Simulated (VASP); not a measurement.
Given:

```xyz
2
Lattice="0.0000 3.2690 3.2690 3.2690 0.0000 3.2690 3.2690 3.2690 0.0000" Properties=species:S:1:pos:R:3 pbc="T T T"
Sn     0.0000     0.0000     0.0000
Sn     1.6345     1.6345     1.6345
```

All values below come from PBEsol GGA, VASP's PBE PAW potentials (set 64) (plane waves; VASP). Settings: 480 eV cut-off, 10×10×10 Γ-centred mesh, first-order Methfessel-Paxton smearing of 0.10 eV, potentials Sn_d.

Unless said otherwise, spin-orbit coupling is left out, though it shifts the bands of the heavy elements here.

Q: Predict the energy per atom (σ→0), band gap (on the k-mesh) with the smallest direct gap where there is one.

A: 
```
Item                                                         Value
------------------------  ----------------------------------------
band gap (on the k-mesh)  none (metal, semimetal or under 0.01 eV)
energy per atom (σ→0)                               -4.231 eV/atom
```

The compound is Sn in the diamond structure, grey tin, stable below 13 °C. It was relaxed first.
